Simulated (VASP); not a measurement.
# H on Au(100): which site?, part 6 of 6

Aim: adsorption energies of H on the high-symmetry sites of Au(100), at a coverage of 1/4.

VASP 6.6.1, plane waves and PAW; the level of theory is named at each step.

So far. Step 8 (Potential and states with the adsorbate, site ontop): The vacuum level lies 5.21 eV above the Fermi level at the upper face; the two faces differ by 0.04 eV, the step that the slab's dipole of 0.007 e·Å makes. Step 9 (Relaxing the adsorbate, site hollow): The run ended after 12 ionic steps, 0.121 eV below its first step, once the forces on the free atoms met EDIFFG = -0.03.

### 10. Potential and states with the adsorbate, site hollow

Level of this step: PBEsol; plane waves and PAW (Au, H) (VASP).

The input, INCAR:

```
SYSTEM = HAu16
PREC = Normal
ENCUT = 320
EDIFF = 1E-06
NELM = 120
ISMEAR = 1
SIGMA = 0.15
LREAL = Auto
ALGO = Fast
GGA = PS
NBANDS = 109
LASPH = .TRUE.
LORBIT = 11
LWAVE = .FALSE.
LCHARG = .FALSE.
KPAR = 2
NCORE = 2
IDIPOL = 3
LDIPOL = .TRUE.
DIPOL = 0.5 0.5 0.511
LVHAR = .TRUE.
LVACPOTAV = .TRUE.
NEDOS = 1500
```

The input, POSCAR:

```
HAu16
1.0
    5.7727996902      0.0000000000      0.0000000000
    0.0000000000      5.7727996902      0.0000000000
    0.0000000000      0.0000000000     21.1229787111
Au H
16 1
Selective dynamics
Direct
    0.2500000000      0.2500000000      0.3550635600  F F F
    0.7500000000      0.2500000000      0.3550635600  F F F
    0.2500000000      0.7500000000      0.3550635600  F F F
    0.7500000000      0.7500000000      0.3550635600  F F F
    0.0000000000      0.0000000000      0.4516878500  F F F
    0.5000000000      0.0000000000      0.4516878500  F F F
    0.0000000000      0.5000000000      0.4516878500  F F F
    0.5000000000      0.5000000000      0.4516878500  F F F
    0.2500000000      0.2500000000      0.5450004757  T T T
    0.7500000000      0.2500000000      0.5486608775  T T T
    0.2500000000      0.7500000000      0.5486608775  T T T
    0.7500000000      0.7500000000      0.5543421710  T T T
    0.0032708604      0.0032708604      0.6469550130  T T T
    0.4967291396      0.0032708604      0.6469550130  T T T
    0.0032708604      0.4967291396      0.6469550130  T T T
    0.4967291396      0.4967291396      0.6469550130  T T T
    0.2500000000      0.2500000000      0.6735152366  T T T
```

The input, KPOINTS:

```
Automatic mesh
0
Gamma
4 4 1
0 0 0
```

Potentials, in the order of the species: Au and H (PBE family, release 64).

Started as:

```bash
$ mpirun -np 4 vasp_std
```

What it wrote:

```text
[... set-up lines as in an earlier step ...]
 entering main loop
       N       E                     dE             d eps       ncg     rms          rms(c)
DAV:   1     0.963014163074E+03    0.96301E+03   -0.61903E+04  1332   0.953E+02
DAV:   2    -0.100384638068E+02   -0.97305E+03   -0.89617E+03  1560   0.241E+02
DAV:   3    -0.649525885434E+02   -0.54914E+02   -0.52930E+02  1480   0.541E+01
DAV:   4    -0.662132548554E+02   -0.12607E+01   -0.12552E+01  1520   0.837E+00
[...]
RMM:  18    -0.608822359258E+02   -0.40831E-05   -0.76952E-07   915   0.207E-03    0.553E-04
RMM:  19    -0.608822381937E+02   -0.22680E-05   -0.29287E-07   839   0.125E-03    0.338E-04
RMM:  20    -0.608822390011E+02   -0.80737E-06   -0.10147E-07   506   0.794E-04
 [... a notice as in an earlier step ...]

   1 F= -.60882239E+02 E0= -.60877118E+02  d E =-.153623E-01
```

The job ended after 85 s (4 MPI ranks of Intel Xeon Platinum 8488C (Sapphire Rapids), shared host; peak memory 0.91 GiB).

OUTCAR, selected parts (step 10):

```text
  Total      -16.8550851    -16.8550851     -2.9529408      0.0000000      0.0000000      0.0000000
  in kB      -38.3630736    -38.3630736     -6.7210508      0.0000000      0.0000000      0.0000000
  external PRESSURE =     -27.8157327 kB  Pullay stress =       0.0000000 kB

 POSITION                                       TOTAL-FORCE (eV/Angst)
 -----------------------------------------------------------------------------------
      1.44320      1.44320      7.50000         0.000000      0.000000      0.058748
      4.32960      1.44320      7.50000         0.000000      0.000000      0.068921
      1.44320      4.32960      7.50000         0.000000      0.000000      0.068921
      4.32960      4.32960      7.50000         0.000000      0.000000      0.086154
      0.00000      0.00000      9.54099        -0.163211     -0.163211     -0.049922
      2.88640      0.00000      9.54099         0.163211     -0.163211     -0.049922
      0.00000      2.88640      9.54099        -0.163211      0.163211     -0.049922
      2.88640      2.88640      9.54099         0.163211      0.163211     -0.049922
      1.44320      1.44320     11.51203         0.000000      0.000000     -0.012354
      4.32960      1.44320     11.58935         0.000000      0.000000     -0.003825
      1.44320      4.32960     11.58935         0.000000     -0.000000     -0.003825
      4.32960      4.32960     11.70936         0.000000      0.000000     -0.020814
      0.01888      0.01888     13.66562         0.007384      0.007384     -0.005184
      2.86752      0.01888     13.66562        -0.007384      0.007384     -0.005184
[...]
-----------------------------------------------------------------------------------
    total drift:                                0.000000      0.000000     -0.022446

  FREE ENERGIE OF THE ION-ELECTRON SYSTEM (eV)
  ---------------------------------------------------
  free  energy   TOTEN  =       -60.8822390011 eV

  energy  without entropy=      -60.8668767044  energy(sigma->0) =      -60.87711824

[... 2 parts as in an earlier step ...]

[... 1 further part left out ...]
[key lines of the parts left out:]
E-fermi :   0.4269
```

The map of layer states is cut here 0.5 eV above the Fermi level, so it leaves out the states above that.

At the end the adsorbate's closest contact with the slab is H-Au at 2.09 Å, 2.01 Å to the side of the slab's atom, and its lowest atom lies 0.56 Å above the highest atom of the slab.

The vacuum level lies 5.15 eV above the Fermi level at the upper face; the two faces differ by 0.07 eV, the step that the slab's dipole of -0.013 e·Å makes.

The program found no field-free point at its default tolerance, but its printed level agrees with the flat part of the planar average.

On this mesh the fine structure of the density of states is sampling noise, and high empty states may be cut by the number of bands.

### 11. Relaxing the adsorbate, site bridge

The input, INCAR:

```
SYSTEM = HAu16
PREC = Normal
ENCUT = 320
EDIFF = 1E-05
NELM = 120
ISMEAR = 1
SIGMA = 0.15
LREAL = Auto
ALGO = Fast
GGA = PS
NBANDS = 109
LASPH = .TRUE.
LORBIT = 11
LWAVE = .FALSE.
LCHARG = .FALSE.
KPAR = 2
NCORE = 2
IBRION = 2
NSW = 50
ISIF = 2
EDIFFG = -0.03
POTIM = 0.4
MAXMIX = 40
IDIPOL = 3
LDIPOL = .TRUE.
DIPOL = 0.5 0.5 0.511
```

The input, POSCAR:

```
HAu16
1.0
    5.7727996902      0.0000000000      0.0000000000
    0.0000000000      5.7727996902      0.0000000000
    0.0000000000      0.0000000000     21.1229787111
Au H
16 1
Selective dynamics
Direct
    0.2500000000      0.2500000000      0.3550635600  F F F
    0.7500000000      0.2500000000      0.3550635600  F F F
    0.2500000000      0.7500000000      0.3550635600  F F F
    0.7500000000      0.7500000000      0.3550635600  F F F
    0.0000000000      0.0000000000      0.4516878500  F F F
    0.5000000000      0.0000000000      0.4516878500  F F F
    0.0000000000      0.5000000000      0.4516878500  F F F
    0.5000000000      0.5000000000      0.4516878500  F F F
    0.2500000000      0.2500000000      0.5490116100  T T T
    0.7500000000      0.2500000000      0.5490116100  T T T
    0.2500000000      0.7500000000      0.5490116100  T T T
    0.7500000000      0.7500000000      0.5490116100  T T T
    0.0000000000      0.0000000000      0.6443859000  T T T
    0.5000000000      0.0000000000      0.6443859000  T T T
    0.0000000000      0.5000000000      0.6443859000  T T T
    0.5000000000      0.5000000000      0.6443859000  T T T
    0.2500000000      0.0000000000      0.6940947900  T T T
```

KPOINTS is that of step 10.

Started as:

```bash
$ mpirun -np 4 vasp_std
```

What it wrote:

```text
[... set-up lines as in an earlier step ...]
 entering main loop
       N       E                     dE             d eps       ncg     rms          rms(c)
DAV:   1     0.965712239769E+03    0.96571E+03   -0.62017E+04  1978   0.954E+02
DAV:   2    -0.105241847166E+02   -0.97624E+03   -0.90130E+03  2335   0.241E+02
DAV:   3    -0.653900542111E+02   -0.54866E+02   -0.52922E+02  2188   0.542E+01
DAV:   4    -0.666925841238E+02   -0.13025E+01   -0.12964E+01  2364   0.844E+00
[...]
RMM:  19    -0.611257362879E+02   -0.16822E-04   -0.10642E-06   689   0.258E-03    0.143E-03
RMM:  20    -0.611257486671E+02   -0.12379E-04   -0.10382E-06   742   0.258E-03    0.692E-04
RMM:  21    -0.611257524387E+02   -0.37716E-05   -0.43257E-07   512   0.202E-03
   1 F= -.61125752E+02 E0= -.61119628E+02  d E =-.611258E+02
[... from here on, the cycles between the ionic steps are left out ...]
   2 F= -.61145001E+02 E0= -.61139143E+02  d E =-.192488E-01
   3 F= -.61159331E+02 E0= -.61154186E+02  d E =-.335789E-01
   4 F= -.61163089E+02 E0= -.61158098E+02  d E =-.375749E-02
   5 F= -.61164803E+02 E0= -.61159937E+02  d E =-.547162E-02
   6 F= -.61164259E+02 E0= -.61159651E+02  d E =-.492807E-02
   7 F= -.61165227E+02 E0= -.61160455E+02  d E =-.589570E-02
   8 F= -.61167877E+02 E0= -.61163480E+02  d E =-.265023E-02
   9 F= -.61168865E+02 E0= -.61164867E+02  d E =-.363785E-02
  10 F= -.61168786E+02 E0= -.61165247E+02  d E =0.788993E-04
  11 F= -.61168788E+02 E0= -.61165259E+02  d E =0.771349E-04
  12 F= -.61169524E+02 E0= -.61166107E+02  d E =-.736730E-03
  13 F= -.61169666E+02 E0= -.61166286E+02  d E =-.878641E-03
  14 F= -.61170043E+02 E0= -.61166769E+02  d E =-.376483E-03
  15 F= -.61170043E+02 E0= -.61166756E+02  d E =-.376817E-03
[...]
reached required accuracy - stopping structural energy minimisation
```

Wall time 12 min (4 MPI ranks); peak memory 1.1 GiB; 49 min of CPU time.

From OUTCAR (step 11):

```text
  Total      -15.0431762    -15.7933073     -2.3379831      0.0000000      0.0000000      0.0000000
  in kB      -34.2390722    -35.9464105     -5.3213744      0.0000000      0.0000000      0.0000000
  external PRESSURE =     -25.1689524 kB  Pullay stress =       0.0000000 kB

 POSITION                                       TOTAL-FORCE (eV/Angst)
 -----------------------------------------------------------------------------------
      1.44320      1.44320      7.50000         0.000000     -0.012384      0.088950
      4.32960      1.44320      7.50000         0.000000      0.009895      0.049665
      1.44320      4.32960      7.50000         0.000000      0.012384      0.088950
      4.32960      4.32960      7.50000         0.000000     -0.009895      0.049665
      0.00000      0.00000      9.54099         0.028222     -0.000000     -0.085238
      2.88640      0.00000      9.54099        -0.028222     -0.000000     -0.085238
      0.00000      2.88640      9.54099        -0.171235     -0.000000     -0.087252
      2.88640      2.88640      9.54099         0.171235     -0.000000     -0.087252
      1.44320      1.43522     11.57049         0.000000      0.006680      0.014713
      4.32960      1.42024     11.61475         0.000000     -0.003727      0.017425
      1.44320      4.33758     11.57049         0.000000     -0.006680      0.014713
      4.32960      4.35256     11.61475         0.000000      0.003727      0.017425
      5.74019      0.00000     13.69854         0.028358     -0.000000      0.000030
      2.91901      0.00000     13.69854        -0.028358     -0.000000      0.000030
[...]
-----------------------------------------------------------------------------------
    total drift:                                0.000000      0.000000     -0.056090

  FREE ENERGIE OF THE ION-ELECTRON SYSTEM (eV)
  ---------------------------------------------------
  free  energy   TOTEN  =       -61.1700431988 eV

  energy  without entropy=      -61.1601817335  energy(sigma->0) =      -61.16675604

[... 2 parts as in an earlier step ...]

[... 2 further parts left out ...]
[key lines of the parts left out:]
E-fermi :   0.3643
```

The run keeps the 4 symmetry operations of its start, so it cannot find a distortion of lower symmetry.

Step by step:

| step | energy less that of the first step (eV) | largest force (eV/Å) |
| --- | --- | --- |
| 1 | 0.0000 | 0.4150 |
| 2 | -0.0192 | 0.2813 |
| 3 | -0.0336 | 0.1391 |
| 4 | -0.0373 | 0.0739 |
| 5 | -0.0391 | 0.0858 |
| 6 | -0.0385 | 0.2100 |
| 7 | -0.0395 | 0.1304 |
| 8 | -0.0421 | 0.0896 |
| 9 | -0.0431 | 0.0949 |
| 10 | -0.0430 | 0.0515 |
| 11 | -0.0430 | 0.0528 |
| 12 | -0.0438 | 0.0499 |
| 13 | -0.0439 | 0.0471 |
| 14 | -0.0443 | 0.0323 |
| 15 | -0.0443 | 0.0284 |

The atoms that moved most (Å):

| atom | dx | dy | dz | length |
| --- | --- | --- | --- | --- |
| Au13 | -0.033 | 0.000 | 0.087 | 0.093 |
| Au14 | 0.033 | 0.000 | 0.087 | 0.093 |
| Au15 | 0.000 | 0.000 | -0.031 | 0.031 |
| Au16 | 0.000 | 0.000 | -0.031 | 0.031 |
| Au12 | 0.000 | 0.023 | 0.018 | 0.029 |
| Au10 | 0.000 | -0.023 | 0.018 | 0.029 |
| Au9 | 0.000 | -0.008 | -0.026 | 0.027 |
| Au11 | 0.000 | 0.008 | -0.026 | 0.027 |

Final coordinates:

```cif
data_structure
_symmetry_space_group_name_H-M 'P 1'
_symmetry_Int_Tables_number 1
_cell_length_a 5.7728
_cell_length_b 5.7728
_cell_length_c 21.1230
_cell_angle_alpha 90.000
_cell_angle_beta 90.000
_cell_angle_gamma 90.000
_cell_volume 703.93
loop_
_atom_site_label
_atom_site_type_symbol
_atom_site_fract_x
_atom_site_fract_y
_atom_site_fract_z
_atom_site_occupancy
Au1 Au 0.25000 0.25000 0.35506 1
Au2 Au 0.75000 0.25000 0.35506 1
Au3 Au 0.25000 0.75000 0.35506 1
Au4 Au 0.75000 0.75000 0.35506 1
Au5 Au 0.00000 0.00000 0.45169 1
Au6 Au 0.50000 0.00000 0.45169 1
Au7 Au 0.00000 0.50000 0.45169 1
Au8 Au 0.50000 0.50000 0.45169 1
Au9 Au 0.25000 0.24862 0.54777 1
Au10 Au 0.75000 0.24602 0.54986 1
Au11 Au 0.25000 0.75138 0.54777 1
Au12 Au 0.75000 0.75398 0.54986 1
Au13 Au 0.99435 0.00000 0.64851 1
Au14 Au 0.50565 0.00000 0.64851 1
Au15 Au 0.99994 0.50000 0.64292 1
Au16 Au 0.50006 0.50000 0.64292 1
H17 H 0.25000 0.00000 0.69519 1
```

The run ended after 15 ionic steps, 0.044 eV below its first step, once the forces on the free atoms met EDIFFG = -0.03.

### 12. Potential and states with the adsorbate, site bridge

The input, INCAR:

```
SYSTEM = HAu16
PREC = Normal
ENCUT = 320
EDIFF = 1E-06
NELM = 120
ISMEAR = 1
SIGMA = 0.15
LREAL = Auto
ALGO = Fast
GGA = PS
NBANDS = 109
LASPH = .TRUE.
LORBIT = 11
LWAVE = .FALSE.
LCHARG = .FALSE.
KPAR = 2
NCORE = 2
IDIPOL = 3
LDIPOL = .TRUE.
DIPOL = 0.5 0.5 0.512
LVHAR = .TRUE.
LVACPOTAV = .TRUE.
NEDOS = 1500
```

The input, POSCAR:

```
HAu16
1.0
    5.7727996902      0.0000000000      0.0000000000
    0.0000000000      5.7727996902      0.0000000000
    0.0000000000      0.0000000000     21.1229787111
Au H
16 1
Selective dynamics
Direct
    0.2500000000      0.2500000000      0.3550635600  F F F
    0.7500000000      0.2500000000      0.3550635600  F F F
    0.2500000000      0.7500000000      0.3550635600  F F F
    0.7500000000      0.7500000000      0.3550635600  F F F
    0.0000000000      0.0000000000      0.4516878500  F F F
    0.5000000000      0.0000000000      0.4516878500  F F F
    0.0000000000      0.5000000000      0.4516878500  F F F
    0.5000000000      0.5000000000      0.4516878500  F F F
    0.2500000000      0.2486177606      0.5477678779  T T T
    0.7500000000      0.2460223792      0.5498633659  T T T
    0.2500000000      0.7513822394      0.5477678779  T T T
    0.7500000000      0.7539776208      0.5498633659  T T T
    0.9943516562      0.0000000000      0.6485136956  T T T
    0.5056483438      0.0000000000      0.6485136956  T T T
    0.9999382892      0.5000000000      0.6429230727  T T T
    0.5000617108      0.5000000000      0.6429230727  T T T
    0.2500000000      0.0000000000      0.6951884230  T T T
```

KPOINTS is that of step 11.

Started as:

```bash
$ mpirun -np 4 vasp_std
```

What it wrote:

```text
[... set-up lines as in an earlier step ...]
 entering main loop
       N       E                     dE             d eps       ncg     rms          rms(c)
DAV:   1     0.964552004892E+03    0.96455E+03   -0.61997E+04  1978   0.954E+02
DAV:   2    -0.104354593208E+02   -0.97499E+03   -0.90299E+03  2330   0.241E+02
DAV:   3    -0.654993170403E+02   -0.55064E+02   -0.53058E+02  2188   0.540E+01
DAV:   4    -0.667443787660E+02   -0.12451E+01   -0.12392E+01  2332   0.827E+00
[...]
RMM:  20    -0.611700433669E+02   -0.58352E-05   -0.39340E-07  1270   0.123E-03    0.557E-04
RMM:  21    -0.611700471577E+02   -0.37907E-05   -0.32935E-07  1186   0.109E-03    0.291E-04
RMM:  22    -0.611700477937E+02   -0.63599E-06   -0.64785E-08   750   0.720E-04
 [... a notice as in an earlier step ...]

   1 F= -.61170048E+02 E0= -.61166761E+02  d E =-.986091E-02
```

Wall time 2.1 min (4 MPI ranks); peak memory 1 GiB.

Parts of OUTCAR (step 12):

```text
  Total      -15.0403647    -15.7905190     -2.3349080      0.0000000      0.0000000      0.0000000
  in kB      -34.2326731    -35.9400643     -5.3143752      0.0000000      0.0000000      0.0000000
  external PRESSURE =     -25.1623709 kB  Pullay stress =       0.0000000 kB

 POSITION                                       TOTAL-FORCE (eV/Angst)
 -----------------------------------------------------------------------------------
      1.44320      1.44320      7.50000         0.000000     -0.012389      0.089062
      4.32960      1.44320      7.50000         0.000000      0.009902      0.049759
      1.44320      4.32960      7.50000         0.000000      0.012389      0.089062
      4.32960      4.32960      7.50000         0.000000     -0.009902      0.049759
      0.00000      0.00000      9.54099         0.028237      0.000000     -0.085088
      2.88640      0.00000      9.54099        -0.028237      0.000000     -0.085088
      0.00000      2.88640      9.54099        -0.171195      0.000000     -0.087086
      2.88640      2.88640      9.54099         0.171195      0.000000     -0.087086
      1.44320      1.43522     11.57049         0.000000      0.004693      0.015121
      4.32960      1.42024     11.61475         0.000000     -0.002922      0.016188
      1.44320      4.33758     11.57049         0.000000     -0.004693      0.015121
      4.32960      4.35256     11.61475         0.000000      0.002922      0.016188
      5.74019      0.00000     13.69854         0.027419      0.000000      0.002797
      2.91901      0.00000     13.69854        -0.027419      0.000000      0.002797
[...]
-----------------------------------------------------------------------------------
    total drift:                                0.000000      0.000000     -0.058742

  FREE ENERGIE OF THE ION-ELECTRON SYSTEM (eV)
  ---------------------------------------------------
  free  energy   TOTEN  =       -61.1700477937 eV

  energy  without entropy=      -61.1601868860  energy(sigma->0) =      -61.16676082

[... 2 parts as in an earlier step ...]

[... 1 further part left out ...]
[key lines of the parts left out:]
E-fermi :   0.3639
```

The map of layer states is cut here 0.5 eV above the Fermi level, so it leaves out the states above that.

At the end the adsorbate's closest contact with the slab is H-Au at 1.77 Å, 1.48 Å to the side of the slab's atom, and its lowest atom lies 0.99 Å above the highest atom of the slab.

The vacuum level lies 5.27 eV above the Fermi level at the upper face; both faces agree, as the slab has next to no dipole.

The program found no field-free point at its default tolerance, but its printed level agrees with the flat part of the planar average.

On this mesh the fine structure of the density of states is sampling noise, and high empty states may be cut by the number of bands.

### 13. The sites side by side

This step: adsorption sites, PBEsol; plane waves and PAW (VASP 6.6.1).

No new run; the numbers come from the runs before.

The site's symmetry is kept, so a site may be a saddle point. All sites:

| site | adsorption energy (eV) | height over the top layer (Å) | shortest distance to the metal (Å) | bond in the molecule (Å) | change of the work function (eV) | sideways move (Å) |
| --- | --- | --- | --- | --- | --- | --- |
| ontop | 0.1113 | 1.681 | 1.592 | - | 0.1194 | 0 |
| hollow | 0.1034 | 0.561 | 2.091 | - | 0.0627 | 0 |
| bridge | -0.1862 | 1.045 | 1.775 | - | 0.1807 | 0 |

Each adsorption energy is the energy with the adsorbate less the clean slab (-57.739 eV) and the reference (-3.241 eV, half of H2).

### 14. Outcome

```yaml
ontop_start: 0.11 eV
hollow_start: 0.10 eV
bridge_start: -0.19 eV
```

What this shows: Among the starts that kept their site, H is lowest at the bridge site of Au(100), at -0.19 eV against half of H2; hollow lies 0.29 eV higher and ontop lies 0.30 eV higher. At that site the work function rises by 0.18 eV from 5.09 eV. The bare lower face moves by +0.16 eV too, a measure of how thin the slab is. Symmetry was kept, so any start that stayed on its site may sit on a saddle point. The slab is thin, and zero-point and thermal parts are left out.

[Lines on the potential files, build, host, timing and source positions are cut from VASP's logs without a mark.]

[Logs are printed without paths, hosts, clocks, repeated set-up lines and the standing remarks that a program may print on its own settings, such as how far it seeks lower states.]

[Hosts, paths, dates, database ids (printed as entryN), source tags and the programs' standing remarks are cut or masked in the printed files.]

[Runs that stopped without an error message from VASP are left out.]

[In band tables of VASP the shares of atoms and orbitals are scaled to a sum of 1 inside the atoms' spheres.]
